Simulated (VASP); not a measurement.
Level of theory: LDA (Ceperley-Alder, Perdew-Zunger), VASP's LDA PAW potentials (set 64) (plane waves; VASP).

VASP input:

INCAR:
```
SYSTEM = CdTe
PREC = Accurate
ENCUT = 500
EDIFF = 1E-6
NELM = 100
ALGO = Normal
LREAL = .FALSE.
LASPH = .TRUE.
ISMEAR = 0
SIGMA = 0.05
LMAXMIX = 4
LWAVE = .FALSE.
LCHARG = .FALSE.
IBRION = 2
ISIF = 3
NSW = 30
EDIFFG = -0.01
LATTICE_CONSTRAINTS = .FALSE. .FALSE. .TRUE.
```

File POSCAR:
```
CdTe
1
    6.2707341168     0.0000000000     0.0000000000
    0.0000000000     4.4428087611     0.0000000000
    0.0000000000     0.0000000000     4.6465351094
Cd Te
2 2
Direct
  0.0048576642   0.0000000000   0.0000000000
  0.5048576642   0.5000000000   0.5000000000
  0.2451423358   0.0000000000   0.5000000000
  0.7451423358   0.5000000000   0.0000000000
```

File KPOINTS:
```
Automatic mesh
0
Gamma
4 5 5
0 0 0
```

POTCAR, in this order: Cd Te (LDA.64 set). Program: vasp_std.

Output

File OSZICAR:
```
       N       E                     dE             d eps       ncg     rms          rms(c)
DAV:   1     0.229278606202E+03    0.22928E+03   -0.16266E+04  1188   0.139E+03
DAV:   2    -0.923310170797E-01   -0.22937E+03   -0.22436E+03  1296   0.333E+02
DAV:   3    -0.123909063555E+02   -0.12299E+02   -0.12239E+02  1422   0.782E+01
DAV:   4    -0.125512907278E+02   -0.16038E+00   -0.16034E+00  1536   0.790E+00
DAV:   5    -0.125528860710E+02   -0.15953E-02   -0.15953E-02  1410   0.801E-01    0.916E+00
DAV:   6    -0.121062329534E+02    0.44665E+00   -0.10738E+00  1310   0.116E+01    0.708E+00
DAV:   7    -0.120656228797E+02    0.40610E-01   -0.38318E-01  1290   0.352E+00    0.226E+00
DAV:   8    -0.120605428964E+02    0.50800E-02   -0.39366E-02  1260   0.234E+00    0.837E-01
DAV:   9    -0.120601238171E+02    0.41908E-03   -0.41112E-03  1368   0.659E-01    0.233E-01
DAV:  10    -0.120599856014E+02    0.13822E-03   -0.55571E-04  1314   0.235E-01    0.786E-02
DAV:  11    -0.120599816023E+02    0.39991E-05   -0.22248E-04  1302   0.143E-01    0.244E-02
DAV:  12    -0.120599796927E+02    0.19096E-05   -0.22847E-05  1302   0.534E-02    0.148E-02
DAV:  13    -0.120599804807E+02   -0.78801E-06   -0.27711E-06  1136   0.770E-03
   1 F= -.12059980E+02 E0= -.12059980E+02  d E =-.120600E+02
```

### OUTCAR
```
------------------------ aborting loop because EDIFF is reached ----------------------------------------
  FORCE on cell =-STRESS in cart. coord.  units (eV):
  Direction    XX          YY          ZZ          XY          YZ          ZX
  --------------------------------------------------------------------------------------
  Total        0.9974844      1.5534528     -0.0197771      0.0000000      0.0000000      0.0000000
  in kB       12.3455797     19.2266407     -0.2447753      0.0000000      0.0000000      0.0000000
  external PRESSURE =      10.4424817 kB  Pullay stress =       0.0000000 kB
  volume of cell :      129.45
      direct lattice vectors                 reciprocal lattice vectors
     6.270734117  0.000000000  0.000000000     0.159470962  0.000000000  0.000000000
     0.000000000  4.442808761  0.000000000     0.000000000  0.225082837  0.000000000
     0.000000000  0.000000000  4.646535109     0.000000000  0.000000000  0.215214128
  FREE ENERGIE OF THE ION-ELECTRON SYSTEM (eV)
  ---------------------------------------------------
  free  energy   TOTEN  =       -12.0599804807 eV

  energy  without entropy=      -12.0599804807  energy(sigma->0) =      -12.05998048

 reached required accuracy - stopping structural energy minimisation
```
(Selected blocks of OUTCAR.)

The compound is CdTe in the zinc blende structure. This cell is a film held at an in-plane strain of -2 % and -2 %.
